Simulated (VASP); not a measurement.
Here is the system:

```
CELL_PARAMETERS angstrom
      1.81196    -3.13840     0.00000
      1.81196     3.13840     0.00000
      0.00000     0.00000     5.43721
ATOMIC_POSITIONS crystal
  Mn 0.00000 0.00000 0.50000
  Mn 0.00000 0.00000 0.00000
  As 0.33333 0.66667 0.25000
  As 0.66667 0.33333 0.75000
```
Starting moments (μB, in the order of the record's atoms Mn Mn As As): 2.7 2.7 -0.1 -0.1.

Method: optB86b-vdW, VASP's PBE PAW potentials (set 64) (plane waves; VASP). Numerical set-up: 520 eV cut-off, Gaussian smearing of 0.050 eV, potentials Mn_pv As.

### Question
What does the run give for the cell moment, band gap (along the path) with the smallest direct gap where there is one?

### Answer

```json
{
  "band gap (along the path)": "none (metal, semimetal or under 0.01 eV)",
  "cell_moment": "5.20 μB"
}
```

Total energies compare only between runs with the same potentials, cut-off and functional.

The compound is MnAs in the NiAs type structure. It was relaxed first, which changed the volume by -9 %.
